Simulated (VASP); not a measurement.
EuO (space group Fm-3m): the measured cell of entry 9008633 of the Crystallography Open Database is

```
EuO
1.0
    0.00000     2.57195     2.57195
    2.57195     0.00000     2.57195
    2.57195     2.57195     0.00000
Eu O
1 1
Direct
  0.00000   0.00000   0.00000
  0.50000   0.50000   0.50000
```

Calculation: r2SCAN+rVV10, VASP's PBE PAW potentials (set 64) (plane waves; VASP 6.6.1). Numerical set-up: 520 eV cut-off, 10×10×10 Γ-centred mesh, tetrahedra with Blöchl corrections, potentials Eu_2 O.

The calculation is for a static lattice at zero pressure; the measurement, whose temperature isn't given here, holds thermal and zero-point expansion. The entry's conditions were not checked, so it may have been measured under pressure.

The 4f electrons are frozen in the core of the lanthanide potential, so 4f levels, which can set the real gap, and their magnetism are missing.

### Question
How far does the relaxed conventional cell lie from the measured one?

### Answer

```csv
,measured,computed,difference
a (Å),5.144,4.918,-4.4 %
V (Å³/atom),17.01,14.87,-12.6 %
```

The structure comes from a measured EuO entry (Fm-3m) of the Crystallography Open Database, whose conditions weren't checked. It was relaxed first, which changed the volume by -13 %. Symmetry was kept, so distortions that lower it aren't found.
